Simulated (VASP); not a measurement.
These are LDA (Ceperley-Alder, Perdew-Zunger), VASP's LDA PAW potentials (set 64) (plane waves; VASP) values and carry that method's errors.

VASP input:

KPOINTS:
```
Automatic mesh
0
Gamma
 9 9 9
0 0 0
```

**POSCAR**
```
BAs
1.0
  0.0000000000   2.3711729937   2.3711729937
  2.3711729937   0.0000000000   2.3711729937
  2.3711729937   2.3711729937   0.0000000000
B As
1 1
Direct
  0.0000000000   0.0000000000   0.0000000000
  0.2500000000   0.2500000000   0.2500000000
```

**INCAR**
```
LMAXMIX=4
LWAVE=F
NSW=60
ENCUT=520
SYSTEM=BAs
ALGO=Normal   # blocked Davidson
LASPH=T
NELM=100
ISMEAR=0   # Gaussian
PREC=Accurate
LCHARG=F
EDIFFG=-0.01   # ionic stop
EDIFF=1E-6   # SCF stop (eV)
IBRION=2   # conjugate gradients
SIGMA=0.05   # width (eV)
LREAL=F
ISIF=3   # ions, shape and volume
```

POTCAR, in this order: B As (LDA.64 set). Program: vasp_std.

**Question.** What will the output report for the number of irreducible k-points (NKPTS), largest plane-wave count, number of space-group operations, FFT grid (NGX, NGY, NGZ)?

**Answer.** 
```yaml
number of irreducible k-points (NKPTS): 35
largest_plane_wave_count: 745
number_of_space_group_operations: 24
FFT grid (NGX, NGY, NGZ): 28 × 28 × 28
```

The compound is BAs in the zinc blende structure. It was relaxed first. The start is the result of an earlier pass.
